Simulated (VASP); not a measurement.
# LaS2 (Fm-3m) in VASP: notebook

LaS2 is run at these levels: PBEsol; tasks: single point.

All numbers are computed with VASP 6.6.1; they aren't measurements. Logs are shortened: lines on timing, memory, paths and dates and some standing lists are left out, and cuts for length are marked.

## (1) The cell of the first run

It takes space group Fm-3m (No. 225, cubic). Conventional cell: a = 6.640 Å, b = 6.640 Å, c = 6.640 Å, α = 90.00°, β = 90.00°, γ = 90.00°. Within 3.8 Å of La (site symmetry m-3m) lie 8 S at 2.88 Å. Within 3.8 Å of S (site symmetry -43m) lie 4 La at 2.88 Å and 6 S at 3.32 Å.

## (2) Single point, PBEsol (24.40 Å³/atom)

File INCAR:

```
PREC = Accurate
ENCUT = 520
EDIFF = 1E-6
ISMEAR = 0
SIGMA = 0.05
LREAL = F
LASPH = T
NELM = 60
ALGO = Normal
ISIF = 2
LWAVE = F
LCHARG = F
GGA = PS
NBANDS = 18
```

File KPOINTS:

```
regular mesh
0
Gamma
  8 8 8
```

File POSCAR:

```
LaS2
1.0
    0.0000000000      3.3200554672      3.3200554672
    3.3200554672      0.0000000000      3.3200554672
    3.3200554672      3.3200554672      0.0000000000
La S
1 2
Direct
    0.0000000000      0.0000000000      0.0000000000
    0.2500000000      0.2500000000      0.2500000000
    0.7500000000      0.7500000000      0.7500000000
```

Potentials or basis: VASP PAW PBE potentials, release 64 (La, S).

The run is started by

```
$ cat potpaw_PBE.64/La/POTCAR potpaw_PBE.64/S/POTCAR > POTCAR
$ mpirun -np 1 vasp_std > vasp.out
```

OUTCAR:

```text
PREC = Accurate
   ENCUT = 520
   EDIFF = 1E-6
   ISMEAR = 0
   LREAL = F
   LASPH = T
   NELM = 60
   ISIF = 2
   GGA = PS

 ion  position               nearest neighbor table
   1  0.000  0.000  0.000-   2 2.88   3 2.88   3 2.88   3 2.88   3 2.88   2 2.88   2 2.88   2 2.88

   2  0.250  0.250  0.250-   1 2.88   1 2.88   1 2.88   1 2.88
   3  0.750  0.750  0.750-   1 2.88   1 2.88   1 2.88   1 2.88

  LATTYP: Found a face centered cubic cell.
 ALAT       =     6.6401109344

  Lattice vectors:

 A1 = (   0.0000000000,   3.3200554672,   3.3200554672)
 A2 = (   3.3200554672,   0.0000000000,   3.3200554672)
 A3 = (   3.3200554672,   3.3200554672,   0.0000000000)

Analysis of symmetry for initial positions (statically):
=====================================================================
 Subroutine PRICEL returns:
 Original cell was already a primitive cell.

 Routine SETGRP: Setting up the symmetry group for a
 face centered cubic supercell.

 Subroutine GETGRP returns: Found 48 space group operations
 (whereof 48 operations were pure point group operations)
 out of a pool of 48 trial point group operations.

The static configuration has the point symmetry O_h .

Analysis of symmetry for dynamics (positions and initial velocities):
=====================================================================
 Subroutine PRICEL returns:
 Original cell was already a primitive cell.

 Routine SETGRP: Setting up the symmetry group for a
 face centered cubic supercell.

 Subroutine GETGRP returns: Found 48 space group operations
 (whereof 48 operations were pure point group operations)
 out of a pool of 48 trial point group operations.

The dynamic configuration has the point symmetry O_h .

 Subroutine INISYM returns: Found 48 space group operations
 (whereof 48 operations are pure point group operations),
 and found     1 'primitive' translations

----------------------------------------------------------------------------------------

                                     Primitive cell

  volume of cell :      73.1924

  direct lattice vectors                    reciprocal lattice vectors
     0.000000000  3.320055467  3.320055467    -0.150599894  0.150599894  0.150599894
     3.320055467  0.000000000  3.320055467     0.150599894 -0.150599894  0.150599894
[... 85 lines left out ...]
   ENCUT  =  520.0 eV  38.22 Ry    6.18 a.u.   8.73  8.73  8.73*2*pi/ulx,y,z
   NELM   =     60;   NELMIN=  2; NELMDL= -5     # of ELM steps
   EDIFF  = 0.1E-05   stopping-criterion for ELM
   LREAL  =      F    real-space projection
   EDIFFG = 0.1E-04   stopping-criterion for IOM
   NSW    =      0    number of steps for IOM
   IBRION =     -1    ionic relax: 0-MD 1-quasi-New 2-CG
   NFREE  =      0    steps in history (QN), initial steepest desc. (CG)
   ISIF   =      2    stress and relaxation
   ISYM   =      2    0-nonsym 1-usesym 2-fastsym
   POTIM  = 0.5000    time-step for ionic-motion
   TEBEG  =    0.0;   TEEND  =   0.0 temperature during run
   PSTRESS=    0.0 pullay stress
   NELECT =      23.0000    total number of electrons
   NUPDOWN=      -1.0000    fix difference up-down
   EMIN   =  10.00;   EMAX   =-10.00  energy-range for DOS
   EFERMI =   0.00;   METHOD = LEGACY
   ISMEAR =     0;   SIGMA  =   0.05  broadening in eV -4-tet -1-fermi 0-gaus
   EFERMI_NEDOS =   21; number of points for ismear=-14 and -15
   IALGO  =     38    algorithm
   IMIX   =      4    mixing-type and parameters
     AMIX     =   0.40;   BMIX     =  1.00
     AMIX_MAG =   1.60;   BMIX_MAG =  1.00
  volume/ion in A,a.u.               =      24.40       164.64
  Fermi-wavevector in a.u.,A,eV,Ry     =   1.113001  2.103266 16.854497  1.238771
  Thomas-Fermi vector in A             =   2.249581
   LORBIT       =      0    0 simple, 1 ext, 2 COOP (PROOUT), +10 PAW based schemes
   GGA     = PS    functional components
   LHFCALC =     F    Hartree Fock is set to
   AEXX    =    0.0000 exact exchange contribution
   IVDW    =     0    specifies the selected vdW correction
   LEPSILON=     F    determine dielectric tensor
   LRPA    =     F    only Hartree local field effects (RPA)
 non-spin polarized calculation
 Gauss-broadening in eV      SIGMA  =   0.05
  energy-cutoff  :      520.00
  volume of cell :       73.19
 maximum number of plane-waves:      1996
   NGX = 17   NGY = 17   NGZ = 17

 number of electron      22.9999998 magnetization

 Free energy of the ion-electron system (eV)
  ---------------------------------------------------
  ext. energy  EPLUGINS =         0.00000000
  ---------------------------------------------------
  free energy    TOTEN  =       -18.70085177 eV

  energy without entropy =      -18.69301295  energy(sigma->0) =      -18.69693236

 E-fermi :   5.1971     XC(G=0):  -9.7832

 val. band max:        5.1868023315   @ k =  -0.3750   0.2500   0.0000
 cond. band min:       5.2006268565   @ k =   0.5000   0.2500   0.1250
 fundamental gap:      0.0138245250
 Fermi energy:         5.1971301946

 k-point     1 :       0.0000    0.0000    0.0000
  band No.  band energies     occupation
      1     -25.7075      2.00000
      2      -9.4892      2.00000
      3      -9.4892      2.00000
      4      -9.4892      2.00000
      5      -6.8925      2.00000
      6      -5.0374      2.00000
[... 481 lines left out ...]
      5      -5.7616      2.00000
      6      -5.1595      2.00000
[... 10 lines left out ...]
     17       9.2481      0.00000
     18       9.3469      0.00000

 [... further k-points ...]

------------------------ aborting loop because EDIFF is reached ----------------------------------------

  FORCE on cell =-STRESS in cart. coord.  units (eV):
  Direction    XX          YY          ZZ          XY          YZ          ZX
  --------------------------------------------------------------------------------------
  -------------------------------------------------------------------------------------
  Total        1.2914917      1.2914917      1.2914917      0.0000000      0.0000000     -0.0000000
  in kB       28.2706757     28.2706757     28.2706757      0.0000000      0.0000000     -0.0000000
  external PRESSURE =      28.2706757 kB  Pullay stress =       0.0000000 kB

 VOLUME and BASIS-vectors are now :
 -----------------------------------------------------------------------------
  energy-cutoff  :      520.00
  volume of cell :       73.19
      direct lattice vectors                 reciprocal lattice vectors
     0.000000000  3.320055467  3.320055467    -0.150599894  0.150599894  0.150599894
     3.320055467  0.000000000  3.320055467     0.150599894 -0.150599894  0.150599894
     3.320055467  3.320055467  0.000000000     0.150599894  0.150599894 -0.150599894

 POSITION                                       TOTAL-FORCE (eV/Angst)
 -----------------------------------------------------------------------------------
      0.00000      0.00000      0.00000         0.000000     -0.000000      0.000000
      1.66003      1.66003      1.66003        -0.000000     -0.000000     -0.000000
      4.98008      4.98008      4.98008         0.000000      0.000000      0.000000
 -----------------------------------------------------------------------------------
    total drift:                                0.000000      0.000000      0.000000

  FREE ENERGIE OF THE ION-ELECTRON SYSTEM (eV)
  ---------------------------------------------------
  free  energy   TOTEN  =       -18.7008517656 eV

  energy  without entropy=      -18.6930129524  energy(sigma->0) =      -18.69693236
```

Run time: 75 s. Hardware: 1 thread of Intel Xeon 8259CL, shared host; peak memory 0.23 GiB.

Results:

```
Free energy            : -18.7009 eV
Pressure               : 2.8 GPa
Band gap on the k mesh : zero (an odd number of electrons rules out a gap without spin polarisation)
```

Caveat: the PAW data sets were made with another functional, which shifts forces and pressure a little; spin-orbit coupling is left out, which moves the levels of the heavy elements.

## (3) Single point, PBEsol (24.91 Å³/atom)

This run uses another cell than the first one, of 24.91 Å³/atom.

File INCAR:

```
SYSTEM = LaS2
ALGO = Normal ; EDIFF = 1E-6
ENCUT = 520 ; GGA = PS
ISIF = 2 ; ISMEAR = 0
LASPH = .True. ; LCHARG = .True.
LELF = .True. ; LREAL = .False.
LVHAR = .True. ; LWAVE = .False.
NBANDS = 18 ; NELM = 80
PREC = Accurate ; SIGMA = 0.05
```

File KPOINTS:

```
k-points
0
Gamma
  8 8 8
  0 0 0
```

File POSCAR:

```
LaS2
1.0
    0.0000000000      3.3429531250      3.3429531250
    3.3429531250      0.0000000000      3.3429531250
    3.3429531250      3.3429531250      0.0000000000
La S
1 2
Direct
    0.0000000000      0.0000000000      0.0000000000
    0.2500000000      0.2500000000      0.2500000000
    0.7500000000      0.7500000000      0.7500000000
```

Potentials or basis: VASP PAW PBE potentials, release 64 (La, S).

The run is started by

```
$ cat potpaw_PBE.64/La/POTCAR potpaw_PBE.64/S/POTCAR > POTCAR
$ mpirun -np 1 vasp_std > vasp.out
```

OUTCAR:

```text
SYSTEM = LaS2
   EDIFF = 1E-6
   ENCUT = 520
   GGA = PS
   ISIF = 2
   ISMEAR = 0
   LASPH = .True.
   LREAL = .False.
   NELM = 80
   PREC = Accurate

 ion  position               nearest neighbor table
   1  0.000  0.000  0.000-   3 2.90   3 2.90   3 2.90   2 2.90   2 2.90   2 2.90   3 2.90   2 2.90

   2  0.250  0.250  0.250-   1 2.90   1 2.90   1 2.90   1 2.90
   3  0.750  0.750  0.750-   1 2.90   1 2.90   1 2.90   1 2.90

  LATTYP: Found a face centered cubic cell.
 ALAT       =     6.6859062500

  Lattice vectors:

 A1 = (   0.0000000000,   3.3429531250,   3.3429531250)
 A2 = (   3.3429531250,   0.0000000000,   3.3429531250)
 A3 = (   3.3429531250,   3.3429531250,   0.0000000000)

Analysis of symmetry for initial positions (statically):
=====================================================================
 Subroutine PRICEL returns:
 Original cell was already a primitive cell.

 Routine SETGRP: Setting up the symmetry group for a
 face centered cubic supercell.

 Subroutine GETGRP returns: Found 48 space group operations
[... 165 lines left out ...]
  energy without entropy =      -18.71311427  energy(sigma->0) =      -18.71695902

 E-fermi :   4.9839     XC(G=0):  -9.6905

 val. band max:        4.9822889811   @ k =   0.5000   0.2500   0.1250
 cond. band min:       4.9982168391   @ k =  -0.2500   0.3750   0.1250
 fundamental gap:      0.0159278580
 Fermi energy:         4.9838945660

 k-point     1 :       0.0000    0.0000    0.0000
  band No.  band energies     occupation
      1     -25.9851      2.00000
      2      -9.7494      2.00000
      3      -9.7494      2.00000
      4      -9.7494      2.00000
      5      -7.0279      2.00000
      6      -5.2339      2.00000
[... 481 lines left out ...]
      5      -5.9467      2.00000
      6      -5.3895      2.00000
[... 10 lines left out ...]
     17       8.9624      0.00000
     18       9.0477      0.00000

 [... further k-points ...]

------------------------ aborting loop because EDIFF is reached ----------------------------------------

  FORCE on cell =-STRESS in cart. coord.  units (eV):
  Direction    XX          YY          ZZ          XY          YZ          ZX
  --------------------------------------------------------------------------------------
  -------------------------------------------------------------------------------------
  Total        0.6111293      0.6111293      0.6111293      0.0000000      0.0000000     -0.0000000
  in kB       13.1045717     13.1045717     13.1045717      0.0000000      0.0000000     -0.0000000
  external PRESSURE =      13.1045717 kB  Pullay stress =       0.0000000 kB

 VOLUME and BASIS-vectors are now :
 -----------------------------------------------------------------------------
  energy-cutoff  :      520.00
  volume of cell :       74.72
      direct lattice vectors                 reciprocal lattice vectors
     0.000000000  3.342953125  3.342953125    -0.149568355  0.149568355  0.149568355
     3.342953125  0.000000000  3.342953125     0.149568355 -0.149568355  0.149568355
     3.342953125  3.342953125  0.000000000     0.149568355  0.149568355 -0.149568355

 POSITION                                       TOTAL-FORCE (eV/Angst)
 -----------------------------------------------------------------------------------
      0.00000      0.00000      0.00000         0.000000      0.000000      0.000000
      1.67148      1.67148      1.67148        -0.000000     -0.000000     -0.000000
      5.01443      5.01443      5.01443         0.000000      0.000000      0.000000
 -----------------------------------------------------------------------------------
    total drift:                                0.000000      0.000000      0.000000

  FREE ENERGIE OF THE ION-ELECTRON SYSTEM (eV)
  ---------------------------------------------------
  free  energy   TOTEN  =       -18.7208037578 eV

  energy  without entropy=      -18.7131142735  energy(sigma->0) =      -18.71695902
```

It took 80 s on 1 thread of Intel Xeon 8259CL, shared host; peak memory 0.23 GiB.

Results:

* Free energy: -18.7208 eV
* Pressure: 1.3 GPa
* Band gap on the k mesh: zero (an odd number of electrons rules out a gap without spin polarisation)

Levels at points of the mesh, in eV from the Fermi level:
```csv
k point,band 10,band 11,band 12,band 13,band 14,band 15
"(0.00, 0.00, 0.00)",0.07,0.07,0.07,3.04,3.04,4.02
"(0.50, 0.00, 0.00)",-1.39,-0.87,-0.87,3.55,3.86,3.86
"(0.50, 0.50, 0.00)",-0.41,-0.41,0.43,3.26,3.56,3.84
```

Caveat: the PAW data sets were made with another functional, which shifts forces and pressure a little; spin-orbit coupling is left out, which moves the levels of the heavy elements.

## (4) Single point, PBEsol (25.41 Å³/atom)

This run uses another cell than the first one, of 25.41 Å³/atom.

File INCAR:

```
PREC = Accurate
ENCUT = 520
EDIFF = 1E-6
ISMEAR = 0
SIGMA = 0.05
LREAL = False
LASPH = True
NELM = 100
ALGO = Normal
ISIF = 2
LWAVE = False
LCHARG = False
GGA = PS
NBANDS = 18
```

File KPOINTS:

```
Automatic mesh
0
Gamma
  8 8 8
```

File POSCAR:

```
LaS2
1.0
    0.0000000000      3.3655413313      3.3655413313
    3.3655413313      0.0000000000      3.3655413313
    3.3655413313      3.3655413313      0.0000000000
La S
1 2
Direct
    0.0000000000      0.0000000000      0.0000000000
    0.2500000000      0.2500000000      0.2500000000
    0.7500000000      0.7500000000      0.7500000000
```

Potentials or basis: VASP PAW PBE potentials, release 64 (La, S).

The run is started by

```
$ cat potpaw_PBE.64/La/POTCAR potpaw_PBE.64/S/POTCAR > POTCAR
$ mpirun -np 1 vasp_std > vasp.out
```

OUTCAR:

```text
PREC = Accurate
   ENCUT = 520
   EDIFF = 1E-6
   ISMEAR = 0
   LREAL = False
   LASPH = True
   NELM = 100
   ISIF = 2
   GGA = PS

 ion  position               nearest neighbor table
   1  0.000  0.000  0.000-   3 2.91   3 2.91   3 2.91   2 2.91   3 2.91   2 2.91   2 2.91   2 2.91

   2  0.250  0.250  0.250-   1 2.91   1 2.91   1 2.91   1 2.91
   3  0.750  0.750  0.750-   1 2.91   1 2.91   1 2.91   1 2.91

  LATTYP: Found a face centered cubic cell.
 ALAT       =     6.7310826626

  Lattice vectors:
[... 695 lines left out ...]

  FORCE on cell =-STRESS in cart. coord.  units (eV):
  Direction    XX          YY          ZZ          XY          YZ          ZX
  --------------------------------------------------------------------------------------
  -------------------------------------------------------------------------------------
  Total       -0.0337435     -0.0337435     -0.0337435     -0.0000000      0.0000000      0.0000000
  in kB       -0.7090971     -0.7090971     -0.7090971     -0.0000000      0.0000000      0.0000000
  external PRESSURE =      -0.7090971 kB  Pullay stress =       0.0000000 kB

 VOLUME and BASIS-vectors are now :
 -----------------------------------------------------------------------------
  energy-cutoff  :      520.00
  volume of cell :       76.24
      direct lattice vectors                 reciprocal lattice vectors
     0.000000000  3.365541331  3.365541331    -0.148564510  0.148564510  0.148564510
     3.365541331  0.000000000  3.365541331     0.148564510 -0.148564510  0.148564510
     3.365541331  3.365541331  0.000000000     0.148564510  0.148564510 -0.148564510

 POSITION                                       TOTAL-FORCE (eV/Angst)
 -----------------------------------------------------------------------------------
      0.00000      0.00000      0.00000        -0.000000      0.000000     -0.000000
      1.68277      1.68277      1.68277         0.000000     -0.000000     -0.000000
      5.04831      5.04831      5.04831         0.000000      0.000000      0.000000
 -----------------------------------------------------------------------------------
    total drift:                                0.000000      0.000000      0.000000

  FREE ENERGIE OF THE ION-ELECTRON SYSTEM (eV)
  ---------------------------------------------------
  free  energy   TOTEN  =       -18.7269799346 eV

  energy  without entropy=      -18.7194120333  energy(sigma->0) =      -18.72319598
```

OSZICAR:

```text
N       E                     dE             d eps       ncg     rms          rms(c)
DAV:   1     0.202043017230E+03    0.20204E+03   -0.86846E+03  1060   0.158E+03
DAV:   2     0.176584753325E+02   -0.18438E+03   -0.17489E+03  1360   0.244E+02
DAV:   3    -0.169677726606E+02   -0.34626E+02   -0.33213E+02  1638   0.133E+02
DAV:   4    -0.188442703525E+02   -0.18765E+01   -0.18064E+01  1666   0.305E+01
DAV:   5    -0.189367396850E+02   -0.92469E-01   -0.92228E-01  1648   0.552E+00    0.535E+00
DAV:   6    -0.187570231102E+02    0.17972E+00   -0.39152E-01  1656   0.298E+00    0.355E+00
DAV:   7    -0.187215178492E+02    0.35505E-01   -0.13852E-01  1768   0.245E+00    0.128E+00
DAV:   8    -0.187257031296E+02   -0.41853E-02   -0.19886E-02  1872   0.121E+00    0.224E-01
DAV:   9    -0.187260393302E+02   -0.33620E-03   -0.21680E-03  1784   0.510E-01    0.995E-02
DAV:  10    -0.187268277940E+02   -0.78846E-03   -0.16456E-03  1624   0.268E-01    0.566E-02
DAV:  11    -0.187269528425E+02   -0.12505E-03   -0.54983E-04  2024   0.151E-01    0.232E-02
DAV:  12    -0.187269619187E+02   -0.90762E-05   -0.26505E-05  1704   0.369E-02    0.182E-02
DAV:  13    -0.187269771331E+02   -0.15214E-04   -0.80117E-05  1664   0.592E-02    0.126E-02
DAV:  14    -0.187269793483E+02   -0.22153E-05   -0.14800E-05  1888   0.204E-02    0.650E-03
DAV:  15    -0.187269799346E+02   -0.58630E-06   -0.66099E-06  1520   0.148E-02
   1 F= -.18726980E+02 E0= -.18723196E+02  d E =-.756790E-02
```

Wall time 75 s (1 thread of Intel Xeon 8259CL, shared host); peak memory 0.24 GiB.

What came out:

```
Free energy            : -18.7270 eV
Pressure               : -0.1 GPa
Band gap on the k mesh : zero (an odd number of electrons rules out a gap without spin polarisation)
```

Caveat: the PAW data sets were made with another functional, which shifts forces and pressure a little; spin-orbit coupling is left out, which moves the levels of the heavy elements.

## (5) Summary

```tsv
cell	gap on the mesh (eV)	pressure (GPa)
a = 4.695 Å, angles 60.0°, 3 atoms	none	2.8
a = 4.728 Å, angles 60.0°, 3 atoms	none	1.3
a = 4.760 Å, angles 60.0°, 3 atoms	none	-0.1
```

Alike in all rows: task single point; level PBEsol; potentials or basis VASP PAW PBE potentials, release 64 (La, S); no spin polarisation; k mesh 8 × 8 × 8; cutoff (eV) 520; smearing gaussian 0.05 eV.

Caveats: the PAW data sets were made with another functional, which shifts forces and pressure a little; spin-orbit coupling is left out, which moves the levels of the heavy elements.

Absolute energies hang on the potentials; compare differences alone.
